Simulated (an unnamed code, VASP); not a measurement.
# Cross-check of SbBr (honeycomb Sb sheet capped with Br on both sides) between VASP and the unnamed code, part 2 of 2

Aim: how closely do two programs agree when they are given the same cell, functional and k mesh? Of the first pair: The structure shown is the end of the unnamed-code relaxation below.

VASP 6.6.1 and the unnamed code.

So far: The structure; the unnamed code: relaxation, PBE; VASP: single point, PBE, cell relaxed in part, pair 1.

## 3. VASP: single point, PBE, cell relaxed in part, pair 1 (continued)

Level of this step: VASP Kohn-Sham DFT of a periodic cell, PBE, VASP PAW PBE potentials, recommended; plane waves and PAW (Sb, Br) (VASP).

Numbers of over 12 decimals in the logs are rounded to 6 here.

OUTCAR, selected parts (step 3):

```text
 ion  position               nearest neighbor table
   1  0.333  0.667  0.498-   3 2.57   2 3.03   2 3.03   2 3.03
   2  0.667  0.333  0.502-   4 2.57   1 3.03   1 3.03   1 3.03
   3  0.333  0.667  0.638-   1 2.57
   4  0.667  0.333  0.362-   2 2.57

----------------------------------------------------------------------------------------

  volume of cell :     436.8819

  direct lattice vectors                    reciprocal lattice vectors
     5.246086680  0.000000000  0.000000000     0.190618276  0.110053513  0.000000000
    -2.623043340  4.543244335  0.000000000     0.000000000  0.220107026  0.000000000
     0.000000000  0.000000000 18.330000000     0.000000000  0.000000000  0.054555374

 Following reciprocal coordinates:
            Coordinates               Weight
  0.000000  0.000000  0.000000      1.000000
  0.200000 -0.000000  0.000000      6.000000
  0.400000 -0.000000  0.000000      6.000000
  0.200000  0.200000  0.000000      6.000000
  0.400000  0.200000  0.000000      6.000000
   k-points           NKPTS =      5   k-points in BZ     NKDIM =      5   number of bands    NBANDS=     20
   number of dos      NEDOS =    301   number of ions     NIONS =      4
   total plane-waves  NPLWV = 224000
   dimension x,y,z NGX =    40 NGY =   40 NGZ =  140
   dimension x,y,z NGXF=    80 NGYF=   80 NGZF=  280
   ions per type =               2   2
   NGX,Y,Z   is equivalent  to a cutoff of  12.68, 12.68, 12.70 a.u.
   NGXF,Y,Z  is equivalent  to a cutoff of  25.35, 25.35, 25.39 a.u.
 SYSTEM =  unknown system
   PREC   = accura    normal or accurate (medium, high low for compatibility)
   ISTART =      0    job   : 0-new  1-cont  2-samecut
   ICHARG =      2    charge: 1-file 2-atom 10-const
   ISPIN  =      1    spin polarized calculation?
   LNONCOLLINEAR =      F non collinear calculations
   LSORBIT =      F    spin-orbit coupling
   LASPH  =      T    aspherical Exc in radial PAW
   ENCUT  =  520.0 eV  38.22 Ry    6.18 a.u.   9.75  9.75 34.08*2*pi/ulx,y,z
   NELM   =     60;   NELMIN=  2; NELMDL= -5     # of ELM steps
   EDIFF  = 0.1E-06   stopping-criterion for ELM
   LREAL  =      F    real-space projection
   EDIFFG = 0.1E-05   stopping-criterion for IOM
   NSW    =      0    number of steps for IOM
   IBRION =     -1    ionic relax: 0-MD 1-quasi-New 2-CG
   NFREE  =      0    steps in history (QN), initial steepest desc. (CG)
   ISIF   =      2    stress and relaxation
   ISYM   =      2    0-nonsym 1-usesym 2-fastsym
   POTIM  = 0.5000    time-step for ionic-motion
   TEBEG  =    0.0;   TEEND  =   0.0 temperature during run
   PSTRESS=    0.0 pullay stress
   NELECT =      24.0000    total number of electrons
   NUPDOWN=      -1.0000    fix difference up-down
   EMIN   =  10.00;   EMAX   =-10.00  energy-range for DOS
   EFERMI =   0.00;   METHOD = LEGACY
   ISMEAR =    -1;   SIGMA  =   0.05  broadening in eV -4-tet -1-fermi 0-gaus
   EFERMI_NEDOS =   21; number of points for ismear=-14 and -15
   IALGO  =     38    algorithm
   IMIX   =      4    mixing-type and parameters
     AMIX     =   0.40;   BMIX     =  1.00
     AMIX_MAG =   1.60;   BMIX_MAG =  1.00
  volume/ion in A,a.u.               =     109.22       737.06
  Fermi-wavevector in a.u.,A,eV,Ry     =   0.622335  1.176042  5.269540  0.387300
  Thomas-Fermi vector in A             =   1.682154
   LORBIT       =      0    0 simple, 1 ext, 2 COOP (PROOUT), +10 PAW based schemes
   GGA     = PE    functional components
   LHFCALC =     F    Hartree Fock is set to
   AEXX    =    0.0000 exact exchange contribution
   IVDW    =     0    specifies the selected vdW correction
   LEPSILON=     F    determine dielectric tensor
   LRPA    =     F    only Hartree local field effects (RPA)
[...]
NGX is ok and might be reduce to    40
   NGX = 19   NGY = 19   NGZ = 69

 number of electron      23.9999998 magnetization

 Free energy of the ion-electron system (eV)
  ---------------------------------------------------
  PAW double counting   =      1341.66702902    -1221.69557717
  entropy T*S    EENTRO =        -0.00000024
  ext. energy  EPLUGINS =         0.00000000
  ---------------------------------------------------
  free energy    TOTEN  =       -12.75570593 eV

  energy without entropy =      -12.75570570  energy(sigma->0) =      -12.75570582

 E-fermi :  -2.2289

 val. band max:       -2.9800368918   @ k =   0.4000   0.2000   0.0000
 cond. band min:      -1.4493073502   @ k =   0.2000   0.2000   0.0000
 fundamental gap:      1.5307295416
 Fermi energy:        -2.2289299365

 k-point     1 :       0.0000    0.0000    0.0000
  band No.  band energies     occupation
      1     -17.6425      2.00000
      2     -17.5156      2.00000
      3     -13.2679      2.00000
      4      -9.5510      2.00000
      5      -6.5943      2.00000
      6      -6.0135      2.00000
      7      -6.0135      2.00000
      8      -5.9070      2.00000
      9      -5.0614      2.00000
     10      -5.0614      2.00000
     11      -4.0135      2.00000
     12      -4.0135      2.00000
     13      -1.4065      0.00000
     14      -1.4065      0.00000
     15      -1.2572      0.00000
     16      -0.0645      0.00000
     17       1.7596      0.00000
     18       2.4383      0.00000
     19       2.5334      0.00000
     20       3.3619      0.00000

 k-point     2 :       0.2000   -0.0000    0.0000
  band No.  band energies     occupation
      1     -17.6221      2.00000
      2     -17.5173      2.00000
      3     -13.0806      2.00000
      4     -10.1502      2.00000
      5      -6.7892      2.00000
      6      -6.2060      2.00000
      7      -6.0462      2.00000
      8      -5.4509      2.00000
      9      -5.0683      2.00000
     10      -5.0645      2.00000
     11      -4.0917      2.00000
     12      -3.9443      2.00000
     13      -1.4179      0.00000
     14      -1.0081      0.00000
     15      -0.7211      0.00000
     16      -0.0808      0.00000
     17       2.0456      0.00000
     18       2.6608      0.00000
     19       3.0914      0.00000
     20       3.6121      0.00000

 k-point     3 :       0.4000   -0.0000    0.0000
  band No.  band energies     occupation
      1     -17.5818      2.00000
      2     -17.5271      2.00000
      3     -12.5907      2.00000
      4     -11.1631      2.00000
      5      -6.7541      2.00000
      6      -6.4657      2.00000
      7      -6.2929      2.00000
      8      -5.2293      2.00000
      9      -5.0949      2.00000
     10      -5.0851      2.00000
     11      -4.1806      2.00000
     12      -3.7958      2.00000
     13      -0.9288      0.00000
     14      -0.5953      0.00000
     15       0.0884      0.00000
     16       0.6802      0.00000
     17       2.6443      0.00000
     18       3.1602      0.00000
     19       3.4037      0.00000
     20       3.6801      0.00000

------------------------ aborting loop because EDIFF is reached ----------------------------------------

  FORCE on cell =-STRESS in cart. coord.  units (eV):
  Direction    XX          YY          ZZ          XY          YZ          ZX
  --------------------------------------------------------------------------------------
  augment   -47.87602   -47.87604   -43.77098    -0.00001    -0.00000     0.00000
  -------------------------------------------------------------------------------------
  Total       -0.0305727     -0.0305727      0.0266177     -0.0000000      0.0000000      0.0000000
  in kB       -0.1121191     -0.1121191      0.0976150     -0.0000000      0.0000000      0.0000000
  external PRESSURE =      -0.0422078 kB  Pullay stress =       0.0000000 kB

 VOLUME and BASIS-vectors are now :
 -----------------------------------------------------------------------------
  energy-cutoff  :      520.00
  volume of cell :      436.88
      direct lattice vectors                 reciprocal lattice vectors
     5.246086680  0.000000000  0.000000000     0.190618276  0.110053513  0.000000000
    -2.623043340  4.543244335  0.000000000     0.000000000  0.220107026  0.000000000
     0.000000000  0.000000000 18.330000000     0.000000000  0.000000000  0.054555374

 POSITION                                       TOTAL-FORCE (eV/Angst)
 -----------------------------------------------------------------------------------
     -0.00000      3.02883      9.12446        -0.000000      0.000000     -0.019517
      2.62304      1.51441      9.20554        -0.000000     -0.000000      0.019517
     -0.00000      3.02883     11.69091         0.000000      0.000000      0.005740
      2.62304      1.51441      6.63909        -0.000000      0.000000     -0.005740
 -----------------------------------------------------------------------------------
    total drift:                                0.000000      0.000000      0.000000

  FREE ENERGIE OF THE ION-ELECTRON SYSTEM (eV)
  ---------------------------------------------------
  free  energy   TOTEN  =       -12.7557059339 eV

  energy  without entropy=      -12.7557056968  energy(sigma->0) =      -12.75570582

[... 2 further parts left out ...]
```

## 4. Differences

Known differences besides the potentials themselves: the data sets hold 44 valence electrons in the unnamed code (on its default PAW (the set named soft_2) files) and 24 in VASP; the cutoff is 420 eV in the unnamed code and 520 eV in VASP; the unnamed code's pressure holds a Pulay correction, VASP's none. Total energies have different zeros and are not compared.

The two programs side by side:

```
              quantity  unnamed  VASP  difference
        pressure (GPa)   -0.01   0.00       -0.01
gap on the k mesh (eV)   1.532  1.531      +0.001
```

The largest component of a force difference here is 19 meV/Å. A gap on the mesh is an upper bound, since the band edges may lie between its points. Where the cell holds vacuum, a pressure given here is an average over it and none of the material.

## 5. The unnamed code: relaxation, PBE

The two programs are compared at the cell with which this relaxation starts, whose forces are those of its first step.

The structure compared here is the start of the unnamed-code relaxation; VASP solves that cell, so the two are compared at the walk's first step.

This is the run of step 2 again, met here at its other cell.

## 6. VASP: single point, PBE, start cell, pair 2

The same cell, functional, mesh and smearing now go to VASP, with its own data sets.

Contents of INCAR:

```
SYSTEM = SbBr
PREC = Accurate ; ENCUT = 520
EDIFF = 1E-7 ; ISMEAR = -1
SIGMA = 0.05 ; LREAL = .FALSE.
LASPH = .TRUE. ; NELM = 100
ALGO = Normal ; ISIF = 2
LWAVE = .FALSE. ; LCHARG = .FALSE.
GGA = PE ; NBANDS = 20
```

Contents of POSCAR:

```
SbBr
1.0
    5.2517483060      0.0000000000      0.0000000000
   -2.6258741530      4.5481474473      0.0000000000
    0.0000000000      0.0000000000     18.3300000000
Sb Br
2 2
Direct
    0.3333333333      0.6666666667      0.4973791565
    0.6666666667      0.3333333333      0.5026208435
    0.3333333333      0.6666666667      0.6376872488
    0.6666666667      0.3333333333      0.3623127512
```

Contents of KPOINTS:

```
regular mesh
0
G
  5 5 1
  0 0 0
```

PAW data sets: Sb and Br (PBE family, release 64).

Started as:

```
$ mpirun -np 1 vasp_std > vasp.out
```

The program printed:

```text
[... set-up lines as in an earlier step ...]
 entering main loop
N       E                     dE             d eps       ncg     rms          rms(c)
DAV:   1     0.173433225720E+03    0.17343E+03   -0.70612E+03   200   0.826E+02
DAV:   2     0.140709131549E+02   -0.15936E+03   -0.15393E+03   332   0.148E+02
DAV:   3    -0.124310803099E+02   -0.26502E+02   -0.26283E+02   256   0.675E+01
DAV:   4    -0.131460382767E+02   -0.71496E+00   -0.71378E+00   244   0.139E+01
[...]
DAV:  20    -0.127553861902E+02   -0.14096E-06   -0.37944E-09   192   0.332E-04    0.169E-04
DAV:  21    -0.127553863974E+02   -0.20721E-06   -0.28404E-09   180   0.268E-04    0.313E-04
DAV:  22    -0.127553864558E+02   -0.58404E-07   -0.18522E-09   180   0.175E-04
   1 F= -.12755386E+02 E0= -.12755386E+02  d E =-.236415E-06
```

Hardware: 1 MPI rank of an x86-64 processor (model not recorded), shared host.

From OUTCAR (step 6):

```text
 POSITION                                       TOTAL-FORCE (eV/Angst)
 -----------------------------------------------------------------------------------
     -0.00000      3.03210      9.11696        -0.000000     -0.000000      0.044883
      2.62587      1.51605      9.21304        -0.000000      0.000000     -0.044883
     -0.00000      3.03210     11.68881         0.000000      0.000000     -0.029096
      2.62587      1.51605      6.64119        -0.000000      0.000000      0.029096
 -----------------------------------------------------------------------------------
    total drift:                               -0.000000      0.000000     -0.000000

  FREE ENERGIE OF THE ION-ELECTRON SYSTEM (eV)
  ---------------------------------------------------
  free  energy   TOTEN  =       -12.7553864558 eV

  energy  without entropy=      -12.7553862194  energy(sigma->0) =      -12.75538634

[... 1 further part left out ...]
[key lines of the parts left out:]
E-fermi :  -2.2607
```

## 7. Side by side

What differs besides the data sets and the points named for the pairs above, as far as they apply: the data sets hold 44 valence electrons in the unnamed code (on its default PAW (the set named soft_2) files) and 24 in VASP. Total energies have different zeros and are not compared.

Forces (eV/Å; atoms numbered as in POSCAR):

```
atom       unnamed x, y, z          VASP x, y, z
 Sb1   0.000, 0.000, 0.063   0.000, 0.000, 0.045
 Sb2  0.000, 0.000, -0.063  0.000, 0.000, -0.045
 Br3  0.000, 0.000, -0.036  0.000, 0.000, -0.029
 Br4   0.000, 0.000, 0.036   0.000, 0.000, 0.029
```

The forces differ by 8.0 meV/Å r.m.s., which is 36.4 % of the r.m.s. force of 0.022 eV/Å (both taken over all components). Where the cell holds vacuum, a pressure given here is an average over it and none of the material.

## 8. What came out

| Item | Value |
| --- | --- |
| difference in gap on the k mesh (single point, PBE, cell relaxed in part, pair 1) | 0.0012 eV |
| r.m.s. force difference (single point, PBE, cell relaxed in part, pair 1) | 8.6 meV/Å |
| r.m.s. force difference (single point, PBE, start cell, pair 2) | 8.0 meV/Å |

**Reading.** The r.m.s. force difference is 8.6 meV/Å (single point, PBE, cell relaxed in part, pair 1), within the 12 meV/Å picked in this series as the mark of a large difference. The data sets hold unlike numbers of valence electrons (44 in the unnamed code and 24 in VASP), so part of the differences may come from the potentials. Such differences can come from data sets, numerical settings and the points named under the comparisons, not from the functional's error against experiment.

[Lines on the potential files, build, host, timing and source positions are cut from VASP's logs without a mark.]

[Logs are printed without paths, hosts, clocks, repeated set-up lines and the standing remarks that a program may print on its own settings, such as how far it seeks lower states.]

[Hosts, paths, dates, database ids (printed as entryN), source tags and the programs' standing remarks are cut or masked in the printed files.]

[VASP runs that did not converge can be left out without a line of their own.]
